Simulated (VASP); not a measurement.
The cell holds one ZrC (rock salt) (100) slab, with vacuum along c, ions free to move until forces fall under 0.03 eV/Å, no reconstruction beyond this cell, dipole correction on.

Data:

```yaml
crystal:
  lattice:
    - [3.33109, 0.00000, 0.00000]
    - [0.00000, 3.33109, 0.00000]
    - [0.00000, 0.00000, 29.16730]
  atoms:
    - { symbol: Zr, position: [0.00000, 0.50000, 0.30133] }
    - { symbol: Zr, position: [0.50000, 0.00000, 0.37965] }
    - { symbol: Zr, position: [0.00000, 0.50000, 0.45976] }
    - { symbol: Zr, position: [0.50000, 0.00000, 0.54024] }
    - { symbol: Zr, position: [0.00000, 0.50000, 0.62035] }
    - { symbol: Zr, position: [0.50000, 0.00000, 0.69867] }
    - { symbol: C, position: [0.00000, 0.50000, 0.37827] }
    - { symbol: C, position: [0.50000, 0.00000, 0.29866] }
    - { symbol: C, position: [0.00000, 0.50000, 0.54074] }
    - { symbol: C, position: [0.50000, 0.00000, 0.45926] }
    - { symbol: C, position: [0.00000, 0.50000, 0.70134] }
    - { symbol: C, position: [0.50000, 0.00000, 0.62173] }
```

These are PBE GGA, VASP's PBE PAW potentials (set 64) (plane waves; VASP 6.6.1) values and carry that method's errors. Run with 450 eV cut-off, 8×8×1 Γ-centred mesh, first-order Methfessel-Paxton smearing of 0.10 eV, potentials Zr_sv C.

Slab and bulk use different k-meshes, so the surface energy is good to a few per cent at best.

Problem. Predict its surface energy, work function, band gap (on the k-mesh).

Solution. 
| Quantity | Value |
|---|---|
| surface energy | 1.58 J/m² |
| work function | 4.00 eV |
| band gap (on the k-mesh) | none (metal, semimetal or under 0.01 eV) |

The cell is a thin slab with vacuum, built from ZrC (rock salt): (100) face.
